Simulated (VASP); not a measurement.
Runs of VASP 6.6.1 on AcSi2. The structure is hexagonal, space group P6/mmm (No. 191). The conventional cell has a = 4.153 Å, b = 4.153 Å, c = 4.576 Å, α = 90.00°, β = 90.00°, γ = 120.00°. Ac (site symmetry 6/mmm) has 12 Si at 3.31 Å as nearest neighbours. Si (site symmetry -6m2) is surrounded by 3 Si at 2.40 Å. The cell comes from a database or a generator and needn't be the stable form of this composition.

```tsv
task	cell	k mesh	cutoff (eV)	gap on the mesh (eV)	pressure (GPa)
single point	P6/mmm, 22.78 Å³/atom	8 × 8 × 8	520	none	0.0
single point	P6/mmm, 26.3 Å³/atom	6 × 6 × 4	520	none	(a)
single point	P6/mmm, 22.73 Å³/atom	8 × 8 × 8	520	none	0.2
single point	atom 1 (Ac) moved 0.02 Å along x	8 × 8 × 8	520	none	0.0
relaxation of shape and atoms at fixed volume	relaxed at fixed volume	8 × 8 × 8	600	none	0.3
```

Alike in all rows: level PBEsol; potentials or basis VASP PAW PBE potentials, release 64 (Ac, Si); no spin polarisation; smearing gaussian 0.05 eV.

Question: Estimate the missing entries.

Answer: (a) -8.0.

Caveats: the PAW data sets were made with another functional, which shifts forces and pressure a little; spin-orbit coupling is left out, which moves the levels of the heavy elements.

A k mesh can miss the band edges, and the runs leave out spin-orbit coupling on Ac.

A gap of «none» marks a metal or a gap under the smearing width.

Wall-clock times with 3 atoms in the input: PBEsol single point (4 runs), 23 to 86 s each; PBEsol cell relaxation, 57 s. They ran on one MPI rank of Intel Xeon 6975P-C (Granite Rapids). Launch command: `mpirun -np 1 vasp_std > vasp.out`. This isn't a like-for-like benchmark. The hosts were shared with other jobs.
